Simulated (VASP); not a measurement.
Given:

```xyz
3
Lattice="0.0000 3.6140 3.6140 3.6140 0.0000 3.6140 3.6140 3.6140 0.0000" Properties=species:S:1:pos:R:3 pbc="T T T"
K      1.8070     1.8070     1.8070
K      5.4210     5.4210     5.4210
S      3.6140     0.0000     3.6140
```

The numbers are results of vdW-DF-cx, VASP's PBE PAW potentials (set 64) (plane waves; VASP 6.6.1), not measurements. Numerical set-up: 520 eV cut-off, 5×5×5 Γ-centred mesh, Gaussian smearing of 0.050 eV, potentials K_sv S.

Task: Give the stress tensor in GPa (positive for a compressed cell).

Result: 
```
1.42  0.00  0.00
0.00  1.42  0.00
0.00  0.00  1.42
```
The pressure is its mean diagonal, 1.42 GPa.

The compound is K2S in the antifluorite structure. This cell is one point of a volume scan, at 0.94 of the reference volume.
